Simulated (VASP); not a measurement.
Level of theory: PBE GGA with D3 dispersion (zero damping), VASP's PBE PAW potentials (set 64) (plane waves; VASP).

Input for VASP

**POSCAR**
```
Be2C
1
    0.0000000000     2.1485804366     2.1485804366
    2.1485804366     0.0000000000     2.1485804366
    2.1485804366     2.1485804366     0.0000000000
Be C
2 1
Direct
  0.2500000000   0.2500000000   0.2500000000
  0.7500000000   0.7500000000   0.7500000000
  0.0000000000   0.0000000000   0.0000000000
```

INCAR:
```
ALGO = Normal
EDIFF = 1E-7
ENCUT = 520
GGA = PE
ISIF = 2
ISMEAR = -5
IVDW = 11
LASPH = .True.
LCHARG = .True.
LEFG = .True.
LORBIT = 11
LREAL = .False.
LWAVE = .False.
NEDOS = 601
NELM = 100
PREC = Accurate
SYSTEM = Be2C
```

**KPOINTS**
```
Automatic mesh
0
Gamma
10 10 10
0 0 0
```

POTCAR, in this order: Be C (PBE.64 set). Program: vasp_std.

The resulting files:

File OUTCAR:
```
 ion  position               nearest neighbor table
   1  0.250  0.250  0.250-   3 1.86   3 1.86   3 1.86   3 1.86   2 2.15   2 2.15   2 2.15   2 2.15
                             2 2.15   2 2.15
   2  0.750  0.750  0.750-   3 1.86   3 1.86   3 1.86   3 1.86   1 2.15   1 2.15   1 2.15   1 2.15
                             1 2.15   1 2.15
   3  0.000  0.000  0.000-   1 1.86   2 1.86   2 1.86   2 1.86   2 1.86   1 1.86   1 1.86   1 1.86
  LATTYP: Found a face centered cubic cell.
 ALAT       =     4.2971608732
 Subroutine PRICEL returns:
 Original cell was already a primitive cell.
 Subroutine GETGRP returns: Found 48 space group operations
The static configuration has the point symmetry O_h .
The dynamic configuration has the point symmetry O_h .
 Subroutine INISYM returns: Found 48 space group operations
 Subroutine IBZKPT returns following result:
 Found     47 irreducible k-points:

 Following reciprocal coordinates:
            Coordinates               Weight
  0.000000  0.000000  0.000000      1.000000
  0.100000  0.000000  0.000000      8.000000
  0.200000  0.000000  0.000000      8.000000
  0.300000  0.000000  0.000000      8.000000
  0.400000  0.000000  0.000000      8.000000
  0.500000  0.000000  0.000000      4.000000
  0.100000  0.100000  0.000000      6.000000
  0.200000  0.100000  0.000000     24.000000
  0.300000  0.100000  0.000000     24.000000
  0.400000  0.100000  0.000000     24.000000
  0.500000  0.100000  0.000000     24.000000
 -0.400000  0.100000  0.000000     24.000000
 -0.300000  0.100000  0.000000     24.000000
 -0.200000  0.100000  0.000000     24.000000
 -0.100000  0.100000  0.000000     12.000000
  0.200000  0.200000  0.000000      6.000000
  0.300000  0.200000  0.000000     24.000000
  0.400000  0.200000  0.000000     24.000000
  0.500000  0.200000  0.000000     24.000000
 -0.400000  0.200000  0.000000     24.000000
 -0.300000  0.200000  0.000000     24.000000
...
```

OSZICAR:
```
       N       E                     dE             d eps       ncg     rms          rms(c)
DAV:   1     0.534242536074E+01    0.53424E+01   -0.41931E+03   752   0.921E+02
DAV:   2    -0.182100656424E+02   -0.23552E+02   -0.22925E+02  1168   0.127E+02
DAV:   3    -0.185781644604E+02   -0.36810E+00   -0.36810E+00   920   0.172E+01
DAV:   4    -0.185800741740E+02   -0.19097E-02   -0.19097E-02  1184   0.128E+00
DAV:   5    -0.185800752308E+02   -0.10568E-05   -0.10568E-05   936   0.216E-02    0.542E+00
DAV:   6    -0.175185638554E+02    0.10615E+01   -0.41239E+00   792   0.115E+01    0.220E+00
DAV:   7    -0.174578987121E+02    0.60665E-01   -0.16578E-01  1072   0.328E+00    0.128E+00
DAV:   8    -0.174483518187E+02    0.95469E-02   -0.10290E-02   784   0.153E+00    0.144E-01
DAV:   9    -0.174483916841E+02   -0.39865E-04   -0.54502E-05  1232   0.720E-02    0.112E-01
DAV:  10    -0.174484341411E+02   -0.42457E-04   -0.11935E-04   832   0.998E-02    0.109E-02
DAV:  11    -0.174484310575E+02    0.30835E-05   -0.30807E-05   864   0.317E-02    0.278E-03
DAV:  12    -0.174484308980E+02    0.15959E-06   -0.11138E-06   896   0.924E-03    0.115E-03
DAV:  13    -0.174484308974E+02    0.54320E-09   -0.61332E-08   512   0.218E-03
   1 F= -.18054689E+02 E0= -.18054689E+02  d E =0.000000E+00
```

**OUTCAR**
```
------------------------ aborting loop because EDIFF is reached ----------------------------------------
 Edisp (eV)   -0.60626
  FORCE on cell =-STRESS in cart. coord.  units (eV):
  Direction    XX          YY          ZZ          XY          YZ          ZX
  --------------------------------------------------------------------------------------
  Total       0.01322     0.01322     0.01322    -0.00000    -0.00000     0.00000
  in kB       1.06794     1.06794     1.06794    -0.00000    -0.00000     0.00000
  external pressure =        1.07 kB  Pullay stress =        0.00 kB
  volume of cell :       19.84
      direct lattice vectors                 reciprocal lattice vectors
     0.000000000  2.148580437  2.148580437    -0.232711790  0.232711790  0.232711790
     2.148580437  0.000000000  2.148580437     0.232711790 -0.232711790  0.232711790
     2.148580437  2.148580437  0.000000000     0.232711790  0.232711790 -0.232711790
  FREE ENERGIE OF THE ION-ELECTRON SYSTEM (eV)
  ---------------------------------------------------
  free  energy   TOTEN  =       -18.0546889816 eV

  energy  without entropy=      -18.0546889816  energy(sigma->0) =      -18.05468898

 total charge

# of ion       s       p       d       tot
------------------------------------------
    1        0.435   0.864   0.000   1.299
    2        0.435   0.864   0.000   1.299
    3        0.807   1.713   0.000   2.520
--------------------------------------------------
tot          1.677   3.442   0.000   5.119

 Electric field gradients after diagonalization (V/A^2)
 (convention: |V_zz| > |V_xx| > |V_yy|)
----------------------------------------------------------------------
 ion       V_xx      V_yy      V_zz     asymmetry (V_yy - V_xx)/ V_zz
----------------------------------------------------------------------
   1      -0.000    -0.000     0.000       0.000
   2      -0.000    -0.000     0.000       0.000
   3       0.000     0.000    -0.000       0.000
```
(Selected blocks of OUTCAR.)

File OUTCAR:
```
 val. band max:        7.9475963734   @ k =   0.0000   0.0000   0.0000

 cond. band min:       9.1144455866   @ k =   0.5000   0.5000   0.0000


 Fermi energy:         7.9630480540

 k-point     1 :       0.0000    0.0000    0.0000
  band No.  band energies     occupation
      1      -7.2563      2.00000
      2       7.9476      2.00000
      3       7.9476      2.00000
      4       7.9476      2.00000
      5      12.1170      0.00000
      6      12.1170      0.00000
      7      12.1170      0.00000
      8      14.9465      0.00000

 k-point     2 :       0.1000    0.0000    0.0000
  band No.  band energies     occupation
      1      -7.0946      2.00000
      2       6.6039      2.00000
      3       7.6362      2.00000
      4       7.6362      2.00000
      5      12.5705      0.00000
      6      12.5705      0.00000
      7      12.9794      0.00000
      8      15.3082      0.00000

 k-point     3 :       0.2000    0.0000    0.0000
  band No.  band energies     occupation
      1      -6.6156      2.00000
      2       4.2396      2.00000
      3       7.0389      2.00000
      4       7.0389      2.00000
      5      13.3245      0.00000
      6      13.3245      0.00000
      7      13.9522      0.00000
      8      16.2463      0.00000

 k-point     4 :       0.3000    0.0000    0.0000
  band No.  band energies     occupation
      1      -5.8479      2.00000
      2       1.9153      2.00000
      3       6.5176      2.00000
      4       6.5176      2.00000
      5      13.4666      0.00000
      6      13.4666      0.00000
      7      14.5898      0.00000
      8      17.1391      0.00000

 k-point     5 :       0.4000    0.0000    0.0000
  band No.  band energies     occupation
      1      -4.9082      2.00000
      2      -0.0098      2.00000
      3       6.1912      2.00000
      4       6.1912      2.00000
      5      13.1595      0.00000
      6      13.1595      0.00000
      7      15.0294      0.00000
...
```

The compound is Be2C in the antifluorite structure. It was relaxed first.
